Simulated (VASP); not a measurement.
Computed with PBEsol GGA, VASP's PBE PAW potentials (set 64) (plane waves; VASP 6.6.1).

VASP ran on this input.

File KPOINTS:
```
k-points along high-symmetry lines
11
Line-mode
Reciprocal
  0.000000   0.000000   0.000000 ! GAMMA
  0.000000   0.000000   0.500000 ! X

  0.000000   0.000000   0.500000 ! X
 -0.500000   0.500000   0.500000 ! M

 -0.500000   0.500000   0.500000 ! M
  0.000000   0.000000   0.000000 ! GAMMA

  0.000000   0.000000   0.000000 ! GAMMA
  0.324423   0.324423  -0.324423 ! Z

 -0.324423   0.675577   0.324423 ! Z_0
 -0.500000   0.500000   0.500000 ! M

  0.000000   0.000000   0.500000 ! X
  0.250000   0.250000   0.250000 ! P

  0.250000   0.250000   0.250000 ! P
  0.000000   0.500000   0.000000 ! N

  0.000000   0.500000   0.000000 ! N
  0.000000   0.000000   0.000000 ! GAMMA
```

**INCAR**
```
SYSTEM = P
PREC = Accurate
ENCUT = 400
EDIFF = 1E-7
NELM = 100
ALGO = Normal
LREAL = .FALSE.
LASPH = .TRUE.
ISMEAR = 0
SIGMA = 0.05
GGA = PS
LWAVE = .FALSE.
LCHARG = .FALSE.
LORBIT = 11
ICHARG = 11
```

**POSCAR**
```
P
1
   -2.4261851256     2.4261851256     1.2320891850
    2.4261851256    -2.4261851256     1.2320891850
    2.4261851256     2.4261851256    -1.2320891850
P
2
Direct
  0.7500000000   0.2500000000   0.5000000000
  0.0000000000   0.0000000000   0.0000000000
```

POTCAR, in this order: P (PBE.64 set). Program: vasp_std. Read from the step before: CHGCAR.

The resulting files:

File OSZICAR:
```
       N       E                     dE             d eps       ncg     rms          rms(c)
DAV:   1     0.985931696277E+01    0.98593E+01   -0.40095E+03  1584   0.750E+02
DAV:   2    -0.121578474105E+02   -0.22017E+02   -0.21107E+02  2471   0.109E+02
DAV:   3    -0.127492152244E+02   -0.59137E+00   -0.58401E+00  2054   0.173E+01
DAV:   4    -0.127530625784E+02   -0.38474E-02   -0.38357E-02  2205   0.139E+00
DAV:   5    -0.127530897826E+02   -0.27204E-04   -0.27201E-04  2064   0.824E-02
DAV:   6    -0.127530902699E+02   -0.48727E-06   -0.48646E-06  2304   0.812E-03
DAV:   7    -0.127530902768E+02   -0.69110E-08   -0.79122E-08  2062   0.688E-04
   1 F= -.12753090E+02 E0= -.12752414E+02  d E =-.135209E-02
```

### OUTCAR
```
 val. band max:       10.7678018270   @ k =   0.0000   0.0000   0.2500

 cond. band min:      10.8244417493   @ k =   0.0324   0.0324  -0.0324



 k-point     1 :       0.0000    0.0000    0.0000
  band No.  band energies     occupation
      1      -6.7901      2.00000
      2       2.3697      2.00000
      3       4.5998      2.00000
      4       4.5998      2.00000
      5      10.7247      1.80198
      6      14.5477      0.00000
      7      14.5477      0.00000
      8      16.0557      0.00000
      9      17.1133      0.00000

 k-point     2 :       0.0000    0.0000    0.0500
  band No.  band energies     occupation
      1      -6.7612      2.00000
      2       2.1291      2.00000
      3       4.6278      2.00000
      4       4.7755      2.00000
      5      10.8700      0.00474
      6      14.1031      0.00000
      7      14.3914      0.00000
      8      16.4183      0.00000
      9      17.0992      0.00000

 k-point     3 :       0.0000    0.0000    0.1000
  band No.  band energies     occupation
      1      -6.6744      2.00000
      2       1.5642      2.00000
      3       4.7117      2.00000
      4       5.1562      2.00000
      5      11.2953      0.00000
      6      13.2930      0.00000
      7      13.9750      0.00000
      8      16.8876      0.00000
      9      17.0599      0.00000

 k-point     4 :       0.0000    0.0000    0.1500
  band No.  band energies     occupation
      1      -6.5299      2.00000
      2       0.8652      2.00000
      3       4.8514      2.00000
      4       5.5808      2.00000
      5      11.9700      0.00000
      6      12.4320      0.00000
      7      13.3988      0.00000
      8      17.0014      0.00000
      9      17.0818      0.00000

 k-point     5 :       0.0000    0.0000    0.2000
  band No.  band energies     occupation
      1      -6.3281      2.00000
      2       0.1203      2.00000
      3       5.0468      2.00000
      4       6.0018      2.00000
...
```

The density is held fixed in this step, so its total energy and stress have no physical meaning. The bands are those of a metal: the "val. band max" and "cond. band min" that VASP prints don't bound a gap. Z and Z_0 were placed for the cell before relaxation, so they lie slightly off the zone boundary of this one.

The structure was generated: P was put into the beta-Sn type (I4_1/amd), which need not be its known phase. It was relaxed first, which changed the volume by -5 %.
